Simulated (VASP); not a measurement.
**GaIn3N4 (ordered alloy cell): computed properties**

Level of theory: PBEsol GGA, VASP's PBE PAW potentials (set 64) (plane waves; VASP 6.6.1).

| Property | Result |
|---|---|
| space group | P3m1 (156) |
| cell | a = 3.4483 Å, b = 3.4483 Å, c = 11.2346 Å, α = 90.00°, β = 90.00°, γ = 120.00° |
| volume per atom | 14.46 Å³/atom |
| band gap (over mesh and band path) | none (metal, semimetal or under 0.01 eV) |
| density | 6.75 g/cm³ |

```
GaIn3N4
1.0
    1.72416    -2.98632     0.00000
    1.72416     2.98632     0.00000
    0.00000     0.00000    11.23459
In N Ga
3 4 1
Direct
  0.66667   0.33333   0.25940
  0.33333   0.66667   0.99995
  0.66667   0.33333   0.74074
  0.66667   0.33333   0.45325
  0.33333   0.66667   0.19154
  0.66667   0.33333   0.93233
  0.33333   0.66667   0.67420
  0.33333   0.66667   0.50260
```

Unless said otherwise, spin-orbit coupling is left out, though it shifts the bands of the heavy elements here.

The structure was generated: GaIn3N4 was put into an ordered model structure (P3m1), which need not be its known phase. It was relaxed first. Symmetry was kept, so distortions that lower it aren't found.
